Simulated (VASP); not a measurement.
# GaBiSe4 (I422) in VASP: notebook

One crystal, GaBiSe4, is run at these levels: PBE; tasks: relaxation of cell and atoms.

Program: VASP 6.6.1. These are calculated values, not measurements. Logs are shortened: lines on timing, memory, paths and dates and some standing lists are left out, and cuts for length are marked.

## 1. Starting point

Symmetry: I422, No. 97, tetragonal system. Conventional cell: a = 8.015 Å, b = 8.015 Å, c = 6.326 Å, α = 90.00°, β = 90.00°, γ = 90.00°. Ga (site symmetry 422) has 2 Bi at 3.16 Å and 8 Se at 3.41 Å as nearest neighbours. Around Bi (site symmetry 422) lie 2 Ga at 3.16 Å and 8 Se at 3.41 Å. Se (site symmetry 2) is surrounded by 2 Ga at 3.41 Å and 2 Bi at 3.41 Å and 3 Se at 3.59 to 3.78 Å.

The cell was built by a generator and needn't be a form met in nature.

## 2. Relaxation of cell and atoms, PBE

Contents of INCAR:

```
ALGO     = Fast           # electronic algorithm
EDIFF    = 1E-4           # SCF threshold, eV
EDIFFG   = -0.08          # ionic threshold
ENCUT    = 520            # plane-wave cutoff, eV
GGA      = PE             # functional
IBRION   = 2              # ionic algorithm
ISIF     = 3              # what is computed and relaxed
ISMEAR   = 0              # smearing method
LASPH    = T              # aspherical terms in the spheres
LCHARG   = F              # write CHGCAR
LREAL    = F              # projectors in reciprocal space
LWAVE    = F              # write WAVECAR
NELM     = 60             # most SCF steps
NSW      = 24             # ionic steps
PREC     = Normal         # precision mode
SIGMA    = 0.15           # smearing width, eV
```

Contents of KPOINTS:

```
k-points
0
Gamma
  3 3 3
```

Contents of POSCAR:

```
GaBiSe4
1.0
   -4.0076701800      4.0076701800      3.1632033600
    4.0076701800     -4.0076701800      3.1632033600
    4.0076701800      4.0076701800     -3.1632033600
Ga Bi Se
1 1 4
Direct
    0.0000000000      0.0000000000      0.0000000000
    0.5000000000      0.5000000000      0.0000000000
    0.4083474800      0.9083474800      0.8166949700
    0.9083474800      0.0916525200      0.5000000000
    0.5916525200      0.4083474800      0.5000000000
    0.0916525200      0.5916525200      0.1833050300
```

Potentials or basis: VASP PAW PBE potentials, release 64 (Ga_d, Bi_d, Se).

Run with:

```bash
$ cat potpaw_PBE.64/Ga_d/POTCAR potpaw_PBE.64/Bi_d/POTCAR potpaw_PBE.64/Se/POTCAR > POTCAR
$ mpirun -np 1 vasp_std > vasp.out
```

OUTCAR:

```text
EDIFF = 1E-4
   EDIFFG = -0.08
   ENCUT = 520
   GGA = PE
   IBRION = 2
   ISIF = 3
   ISMEAR = 0
   LASPH = T
   LREAL = F
   NELM = 60
   NSW = 24
   PREC = Normal

 ion  position               nearest neighbor table
   1  0.000  0.000  0.000-   2 3.16   2 3.16
   2  0.500  0.500  0.000-   1 3.16   1 3.16
   3  0.408  0.908  0.817-
   4  0.908  0.092  0.500-
   5  0.592  0.408  0.500-
   6  0.092  0.592  0.183-

  LATTYP: Found a body centered tetragonal cell.
 ALAT       =     8.0153403600
 C/A-ratio  =     0.7892873460

  Lattice vectors:

 A1 = (  -4.0076701800,   4.0076701800,   3.1632033600)
 A2 = (   4.0076701800,  -4.0076701800,   3.1632033600)
 A3 = (   4.0076701800,   4.0076701800,  -3.1632033600)

Analysis of symmetry for initial positions (statically):
=====================================================================
 Subroutine PRICEL returns:
 Original cell was already a primitive cell.

 Routine SETGRP: Setting up the symmetry group for a
 body centered tetragonal supercell.

 Subroutine GETGRP returns: Found  8 space group operations
 (whereof  8 operations were pure point group operations)
 out of a pool of 16 trial point group operations.

The static configuration has the point symmetry D_4 .

Analysis of symmetry for dynamics (positions and initial velocities):
=====================================================================
 Subroutine PRICEL returns:
 Original cell was already a primitive cell.

 Routine SETGRP: Setting up the symmetry group for a
 body centered tetragonal supercell.

 Subroutine GETGRP returns: Found  8 space group operations
 (whereof  8 operations were pure point group operations)
 out of a pool of 16 trial point group operations.

The dynamic configuration has the point symmetry D_4 .

 Subroutine INISYM returns: Found  8 space group operations
 (whereof  8 operations are pure point group operations),
 and found     1 'primitive' translations

----------------------------------------------------------------------------------------

                                     Primitive cell

  volume of cell :     203.2222

  direct lattice vectors                    reciprocal lattice vectors
    -4.007670180  4.007670180  3.163203360     0.000000000  0.124760766  0.158067612
     4.007670180 -4.007670180  3.163203360     0.124760766  0.000000000  0.158067612
     4.007670180  4.007670180 -3.163203360     0.124760766  0.124760766  0.000000000

  length of vectors
     6.490662219  6.490662219  6.490662219     0.201371841  0.201371841  0.176438367

  position of ions in fractional coordinates (direct lattice)
     0.000000000  0.000000000  0.000000000
     0.500000000  0.500000000  0.000000000
     0.408347480  0.908347480  0.816694970
     0.908347480  0.091652520  0.500000000
     0.591652520  0.408347480  0.500000000
     0.091652520  0.591652520  0.183305030

  ion indices of the primitive-cell ions
   primitive index   ion index
                 1           1
                 2           2
                 3           3
                 4           4
                 5           5
                 6           6

----------------------------------------------------------------------------------------

 KPOINTS: k-points

Automatic generation of k-mesh.
 Grid dimensions read from file:
 generate k-points for:    3    3    3

 Generating k-lattice:

  Cartesian coordinates                     Fractional coordinates (reciprocal lattice)
     0.000000000  0.041586922  0.052689204     0.333333333  0.000000000  0.000000000
     0.041586922  0.000000000  0.052689204     0.000000000  0.333333333  0.000000000
     0.041586922  0.041586922  0.000000000     0.000000000  0.000000000  0.333333333

  Length of vectors
     0.067123947  0.067123947  0.058812789

  Shift w.r.t. Gamma in fractional coordinates (k-lattice)
     0.000000000  0.000000000  0.000000000

 Subroutine IBZKPT returns following result:
 ===========================================

 Found      6 irreducible k-points:

 Following reciprocal coordinates:
            Coordinates               Weight
  0.000000  0.000000  0.000000      1.000000
  0.333333 -0.000000  0.000000      8.000000
  0.333333  0.333333  0.000000      8.000000
 -0.333333  0.333333  0.000000      4.000000
 -0.333333  0.333333  0.333333      4.000000
 -0.333333 -0.333333  0.333333      2.000000
   k-points           NKPTS =      6   k-points in BZ     NKDIM =      6   number of bands    NBANDS=     31
   number of dos      NEDOS =    301   number of ions     NIONS =      6
   total plane-waves  NPLWV =  46656
   dimension x,y,z NGX =    36 NGY =   36 NGZ =   36
   dimension x,y,z NGXF=    72 NGYF=   72 NGZF=   72
   ions per type =               1   1   4
   NGX,Y,Z   is equivalent  to a cutoff of   9.22,  9.22,  9.22 a.u.
   NGXF,Y,Z  is equivalent  to a cutoff of  18.44, 18.44, 18.44 a.u.
 SYSTEM =  unknown system
   PREC   = normal    normal or accurate (medium, high low for compatibility)
   ISTART =      0    job   : 0-new  1-cont  2-samecut
   ICHARG =      2    charge: 1-file 2-atom 10-const
   ISPIN  =      1    spin polarized calculation?
   LNONCOLLINEAR =      F non collinear calculations
   LSORBIT =      F    spin-orbit coupling
   LASPH  =      T    aspherical Exc in radial PAW
   ENCUT  =  520.0 eV  38.22 Ry    6.18 a.u.  12.07 12.07 12.07*2*pi/ulx,y,z
   NELM   =     60;   NELMIN=  2; NELMDL= -5     # of ELM steps
   EDIFF  = 0.1E-03   stopping-criterion for ELM
   LREAL  =      F    real-space projection
   EDIFFG = -.8E-01   stopping-criterion for IOM
   NSW    =     24    number of steps for IOM
   IBRION =      2    ionic relax: 0-MD 1-quasi-New 2-CG
   NFREE  =      1    steps in history (QN), initial steepest desc. (CG)
   ISIF   =      3    stress and relaxation
   ISYM   =      2    0-nonsym 1-usesym 2-fastsym
   POTIM  = 0.5000    time-step for ionic-motion
   TEBEG  =    0.0;   TEEND  =   0.0 temperature during run
   PSTRESS=    0.0 pullay stress
   NELECT =      52.0000    total number of electrons
   NUPDOWN=      -1.0000    fix difference up-down
   EMIN   =  10.00;   EMAX   =-10.00  energy-range for DOS
   EFERMI =   0.00;   METHOD = LEGACY
   ISMEAR =     0;   SIGMA  =   0.15  broadening in eV -4-tet -1-fermi 0-gaus
   EFERMI_NEDOS =   21; number of points for ismear=-14 and -15
   IALGO  =     68    algorithm
   IMIX   =      4    mixing-type and parameters
     AMIX     =   0.40;   BMIX     =  1.00
     AMIX_MAG =   1.60;   BMIX_MAG =  1.00
  volume/ion in A,a.u.               =      33.87       228.57
  Fermi-wavevector in a.u.,A,eV,Ry     =   1.039327  1.964043 14.697025  1.080201
  Thomas-Fermi vector in A             =   2.173852
   LORBIT       =      0    0 simple, 1 ext, 2 COOP (PROOUT), +10 PAW based schemes
   GGA     = PE    functional components
   LHFCALC =     F    Hartree Fock is set to
   AEXX    =    0.0000 exact exchange contribution
   IVDW    =     0    specifies the selected vdW correction
   LEPSILON=     F    determine dielectric tensor
   LRPA    =     F    only Hartree local field effects (RPA)
 conjugate gradient relaxation of ions
 non-spin polarized calculation
 RMM-DIIS sequential band-by-band and
 Gauss-broadening in eV      SIGMA  =   0.15
  energy-cutoff  :      520.00
  volume of cell :      203.22
 maximum number of plane-waves:      5488
   NGX = 25   NGY = 25   NGZ = 25

--------------------------------------- Ionic step        1  -------------------------------------------

 number of electron      51.9999968 magnetization

 Free energy of the ion-electron system (eV)
  ---------------------------------------------------
  ext. energy  EPLUGINS =         0.00000000
  ---------------------------------------------------
  free energy    TOTEN  =       -17.04537643 eV

  energy without entropy =      -16.96031365  energy(sigma->0) =      -17.00284504

------------------------ aborting loop because EDIFF is reached ----------------------------------------

  FORCE on cell =-STRESS in cart. coord.  units (eV):
  Direction    XX          YY          ZZ          XY          YZ          ZX
  --------------------------------------------------------------------------------------
  -------------------------------------------------------------------------------------
  Total      -11.0072889    -11.0072889     -7.6098325      0.0000000      0.0000000      0.0000000
  in kB      -86.7800504    -86.7800504    -59.9949406      0.0000000      0.0000000      0.0000000
  external PRESSURE =     -77.8516804 kB  Pullay stress =       0.0000000 kB
[... 101 lines left out ...]
  FREE ENERGIE OF THE ION-ELECTRON SYSTEM (eV)
  ---------------------------------------------------
  free  energy   TOTEN  =       -19.0854165233 eV

  energy  without entropy=      -19.0363734871  energy(sigma->0) =      -19.06089501

 E-fermi :   6.0400     XC(G=0): -10.2837

 val. band max:        5.9870097068   @ k =  -0.3333  -0.3333   0.3333
 cond. band min:       6.1939405763   @ k =  -0.3333   0.3333   0.3333
 fundamental gap:      0.2069308695
 Fermi energy:         6.0399738325

 k-point     1 :       0.0000    0.0000    0.0000
  band No.  band energies     occupation
      1     -17.5695      2.00000
      2     -17.5695      2.00000
      3     -17.5608      2.00000
      4     -17.5294      2.00000
      5     -17.5249      2.00000
      6     -10.0482      2.00000
[... 193 lines left out ...]
     30       8.4973      0.00000
     31       8.5827      0.00000

 E-fermi :   5.2143     XC(G=0):  -9.9663

 val. band max:        5.1917967077   @ k =  -0.3333  -0.3333   0.3333
 cond. band min:       5.3687997060   @ k =  -0.3333   0.3333   0.3333
 fundamental gap:      0.1770029983
 Fermi energy:         5.2143368096

 k-point     1 :       0.0000    0.0000    0.0000
  band No.  band energies     occupation
      1     -18.3349      2.00000
      2     -18.3349      2.00000
      3     -18.3338      2.00000
      4     -18.3013      2.00000
      5     -18.2970      2.00000
      6     -10.2875      2.00000
[... 193 lines left out ...]
     30       7.5650      0.00000
     31       7.7482      0.00000

[... ionic steps 4 to 19 ...]

--------------------------------------- Ionic step       20  -------------------------------------------

 number of electron      52.0000053 magnetization

------------------------ aborting loop because EDIFF is reached ----------------------------------------

  FORCE on cell =-STRESS in cart. coord.  units (eV):
  Direction    XX          YY          ZZ          XY          YZ          ZX
  --------------------------------------------------------------------------------------
  -------------------------------------------------------------------------------------
  Total       -0.2025945     -0.2025945      0.3402083      0.0000000     -0.0000000      0.0000000
  in kB       -2.1164882     -2.1164882      3.5541277      0.0000000     -0.0000000      0.0000000
  external PRESSURE =      -0.2262829 kB  Pullay stress =       0.0000000 kB
[... 65 lines left out ...]
  energy  without entropy=      -21.5272009764  energy(sigma->0) =      -21.53439631

--------------------------------------- Ionic step       22  -------------------------------------------

 number of electron      52.0000048 magnetization

 Free energy of the ion-electron system (eV)
  ---------------------------------------------------
  ext. energy  EPLUGINS =         0.00000000
  ---------------------------------------------------
  free energy    TOTEN  =       -21.55310461 eV

  energy without entropy =      -21.53395368  energy(sigma->0) =      -21.54352915

 E-fermi :   4.4995     XC(G=0):  -9.6455

 val. band max:        4.3627522411   @ k =   0.0000   0.0000   0.0000
 cond. band min:       4.5405722000   @ k =  -0.3333  -0.3333   0.3333
 fundamental gap:      0.1778199589
 Fermi energy:         4.4995097404

 k-point     1 :       0.0000    0.0000    0.0000
  band No.  band energies     occupation
      1     -19.0306      2.00000
      2     -19.0261      2.00000
      3     -19.0261      2.00000
      4     -18.9980      2.00000
      5     -18.9937      2.00000
      6     -10.6452      2.00000
[... 226 lines left out ...]
  FREE ENERGIE OF THE ION-ELECTRON SYSTEM (eV)
  ---------------------------------------------------
  free  energy   TOTEN  =       -21.5531046135 eV

  energy  without entropy=      -21.5339536830  energy(sigma->0) =      -21.54352915

 reached required accuracy - stopping structural energy minimisation
```

Run time: 9.9 min. Hardware: 1 thread of Intel Xeon Platinum 8259CL at 2.50GHz (Skylake/Cascade Lake), shared host; peak memory 0.24 GiB.

Results:

| Quantity | Value |
| --- | --- |
| Free energy | -21.5531 eV |
| Relaxed volume | 25.66 Å³/atom |
| Relaxed cell | a = 5.878 Å, b = 5.878 Å, c = 5.878 Å, α = 113.74°, β = 113.74°, γ = 101.23° |
| Space group after relaxing (to 0.05 Å) | I422 (No. 97) |
| Energy gained by relaxing | 751.3 meV/atom |
| Ionic steps | 22 |
| Pressure after relaxing | 0.1 GPa |
| Largest force after relaxing | 0.005 eV/Å |
| Band gap on the k mesh | 0.18 eV, indirect (least direct gap 0.22 eV) |

Forces in eV/Å, atoms in the order of the input:
```
Ga   0.000  0.000  0.000
Bi   0.000  0.000  0.000
Se  -0.004 -0.004  0.000
Se   0.004 -0.004  0.000
Se  -0.004  0.004  0.000
Se   0.004  0.004  0.000
```

The path:
```csv
step,energy change (eV),largest force (eV/Å),pressure (GPa),volume (Å³)
1,0.0000,0.1128,-7.79,203.22
2,-1.8640,0.6267,-3.44,158.51
3,-2.0400,0.8085,0.10,146.46
4,-2.0422,0.8297,0.86,145.11
5,-2.4138,0.9948,1.26,142.15
6,-3.7211,0.8962,6.85,132.04
7,13.4671,35.3523,90.01,107.67
8,-3.5615,1.0534,6.96,131.53
9,-2.3548,2.5292,24.61,120.13
10,-3.6080,0.8657,9.06,129.41
11,-3.5975,0.6344,10.78,127.92
12,-3.6994,0.4543,10.62,128.84
13,-3.8739,0.3257,10.85,131.50
14,-4.0579,0.1979,8.68,134.54
15,-4.4001,0.1406,3.23,143.95
16,-4.3452,0.6658,-3.46,164.05
17,-4.4800,0.4034,-0.35,152.95
18,-4.4808,0.3847,0.04,152.15
19,-4.4886,0.3263,-0.09,152.46
20,-4.5042,0.1408,-0.02,153.36
21,-4.4962,0.3221,0.26,155.17
22,-4.5077,0.0050,0.07,153.96
```

Final structure:
```
Ga Bi Se
1.0
    -3.21251    3.21251    3.72967
     3.21251   -3.21251    3.72967
     3.21251    3.21251   -3.72967
Ga Bi Se
1 1 4
Direct
  0.00000 0.00000 0.00000
  0.50000 0.50000 0.00000
  0.38085 0.88085 0.76170
  0.88085 0.11915 0.50000
  0.61915 0.38085 0.50000
  0.11915 0.61915 0.23830
```

Levels at points of the mesh, in eV from the valence-band top:
| k point | band 22 | band 23 | band 24 | band 25 | band 26 | band 27 | band 28 | band 29 | band 30 | band 31 |
| --- | --- | --- | --- | --- | --- | --- | --- | --- | --- | --- |
| (0.00, 0.00, 0.00) | -2.92 | -2.92 | -2.41 | -2.02 | 0.00 | 2.25 | 2.25 | 3.05 | 3.05 | 3.84 |

Caveat: the k mesh is coarse (spacing up to 0.42 Å⁻¹), so the values aren't converged; the volume moved by over 15 % at a fixed basis, so the end points are rough; spin-orbit coupling is left out, which as a rule narrows the gap of such compounds by several tenths of an eV; an odd mesh through Γ misses points on the zone boundary, where band edges often lie; the relaxation stopped at a loose force limit of 0.08 eV/Å, so its end isn't a converged minimum.

## 3. Relaxation of cell and atoms, PBE

This run uses another cell than the first one, of 26.10 Å³/atom, 0.770 times its volume.

INCAR is that of step 2.

KPOINTS is that of step 2.

Contents of POSCAR:

```
GaBiSe4
1.0
   -2.8500000000      3.3500000000      4.1000000000
    2.8500000000     -3.3500000000      4.1000000000
    2.8500000000      3.3500000000     -4.1000000000
Ga Bi Se
1 1 4
Direct
    0.0000000000      0.0000000000      0.0000000000
    0.5000000000      0.0000000000      0.5000000000
    0.9250000000      0.9300000000      0.5350000000
    0.0750000000      0.6100000000      0.0050000000
    0.6050000000      0.0700000000      0.9950000000
    0.3950000000      0.3900000000      0.4650000000
```

Potentials or basis: VASP PAW PBE potentials, release 64 (Ga_d, Bi_d, Se).

Run with:

```bash
$ cat potpaw_PBE.64/Ga_d/POTCAR potpaw_PBE.64/Bi_d/POTCAR potpaw_PBE.64/Se/POTCAR > POTCAR
$ mpirun -np 1 vasp_std > vasp.out
```

Run time: 6.5 min. Hardware: 1 thread of Intel Xeon Platinum 8259CL at 2.50GHz (Skylake/Cascade Lake), shared host; peak memory 0.24 GiB.

The run converged. Its results:

```
Free energy                            : -21.4326 eV
Relaxed volume                         : 35.67 Å³/atom
Relaxed cell                           : a = 6.722 Å, b = 6.722 Å, c = 6.722 Å, α = 119.63°, β = 120.84°, γ = 89.60°
Space group after relaxing (to 0.05 Å) : I222 (No. 23)
Energy gained by relaxing              : 169.2 meV/atom
Ionic steps                            : 16
Pressure after relaxing                : 0.1 GPa
Largest force after relaxing           : 0.057 eV/Å
Band gap on the k mesh                 : 0.32 eV, indirect (least direct gap 0.55 eV)
```

Forces in eV/Å, atoms in the order of the input:
```
Ga   0.000  0.000  0.000
Bi   0.000  0.000  0.000
Se   0.031 -0.023  0.043
Se   0.031  0.023 -0.043
Se  -0.031 -0.023 -0.043
Se  -0.031  0.023  0.043
```

Stress tensor (GPa, compression positive):
```
-0.09  0.00  0.00
 0.00  0.10  0.00
 0.00  0.00  0.18
```

The path:
```csv
step,energy change (eV),largest force (eV/Å),pressure (GPa),volume (Å³)
1,0.0000,1.2747,9.05,156.58
2,-0.5376,0.7607,-3.13,192.33
3,-0.6883,0.4524,-0.26,179.21
4,-0.7567,0.3887,-0.11,179.28
5,-0.8515,0.2421,0.73,179.15
6,-0.8833,0.3012,-0.01,184.52
7,-0.8939,0.3669,-0.59,189.53
8,-0.9193,0.2817,-0.21,190.50
9,-0.9385,0.2938,0.68,192.47
10,-0.9564,0.2865,0.48,196.02
11,-0.9741,0.2751,0.31,200.80
12,-0.9870,0.2529,0.24,210.58
13,-1.0082,0.1159,-0.26,214.16
14,-1.0100,0.1200,-0.44,215.33
15,-1.0133,0.0818,0.37,213.14
16,-1.0153,0.0574,0.06,213.99
```

Final structure:
```cif
data_structure
_symmetry_space_group_name_H-M 'P 1'
_symmetry_Int_Tables_number 1
_cell_length_a 6.7222
_cell_length_b 6.7222
_cell_length_c 6.7222
_cell_angle_alpha 119.630
_cell_angle_beta 120.840
_cell_angle_gamma 89.597
_cell_volume 213.99
loop_
_atom_site_label
_atom_site_type_symbol
_atom_site_fract_x
_atom_site_fract_y
_atom_site_fract_z
_atom_site_occupancy
Ga1 Ga 0.00000 0.00000 0.00000 1
Bi1 Bi 0.50000 0.00000 0.50000 1
Se1 Se 0.90263 0.91418 0.55359 1
Se2 Se 0.09737 0.65097 0.01155 1
Se3 Se 0.63942 0.08582 0.98845 1
Se4 Se 0.36058 0.34903 0.44641 1
```

Levels at points of the mesh, in eV from the valence-band top:
```
           k point  band 22  band 23  band 24  band 25  band 26  band 27  band 28  band 29  band 30  band 31
(0.00, 0.00, 0.00)    -0.99    -0.86    -0.65    -0.21     0.00     0.55     2.89     2.90     4.21     5.09
```

Caveat: the k mesh is coarse (spacing up to 0.48 Å⁻¹), so the values aren't converged; the volume moved by over 15 % at a fixed basis, so the end points are rough; spin-orbit coupling is left out, which as a rule narrows the gap of such compounds by several tenths of an eV; an odd mesh through Γ misses points on the zone boundary, where band edges often lie; the relaxation stopped at a loose force limit of 0.08 eV/Å, so its end isn't a converged minimum.
